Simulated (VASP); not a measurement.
Computed with LDA (Ceperley-Alder, Perdew-Zunger), VASP's LDA PAW potentials (set 64) (plane waves; VASP 6.6.1).

Input for VASP

KPOINTS:
```
Automatic
0
Gamma
  7 7 10
0 0 0
```

**POSCAR**
```
IrO2
1
    4.3957704578     0.0000000000     0.0000000000
   -0.0000000000     4.3957704578     0.0000000000
    0.0000000000     0.0000000000     3.1317807451
Ir O
2 4
Direct
  0.0000000000   0.0000000000   0.0000000000
  0.5000000000   0.5000000000   0.5000000000
  0.3094155130   0.3094155130   0.0000000000
  0.8094155130   0.1905844870   0.5000000000
  0.1905844870   0.8094155130   0.5000000000
  0.6905844870   0.6905844870   1.0000000000
```

INCAR:
```
SYSTEM = IrO2
PREC = Accurate; ENCUT = 620; LREAL = .FALSE.
LASPH = .TRUE.
EDIFF = 1E-6; NELM = 100; ALGO = Normal
LMAXMIX = 6
ISMEAR = 1; SIGMA = 0.1
IBRION = 2; NSW = 40; ISIF = 3
EDIFFG = -0.02; PSTRESS = 100
LWAVE = .FALSE.; LCHARG = .FALSE.
```

POTCAR, in this order: Ir O (LDA.64 set). Program: vasp_std.

Task: What will the output report for the number of irreducible k-points (NKPTS), largest plane-wave count, number of space-group operations, FFT grid (NGX, NGY, NGZ)?

Result: 
| Quantity | Value |
|---|---|
| number of irreducible k-points (NKPTS) | 60 |
| largest plane-wave count | 2147 |
| number of space-group operations | 16 |
| FFT grid (NGX, NGY, NGZ) | 36 × 36 × 28 |

The compound is IrO2 in the rutile structure. It was relaxed first under an external pressure of 10 GPa.
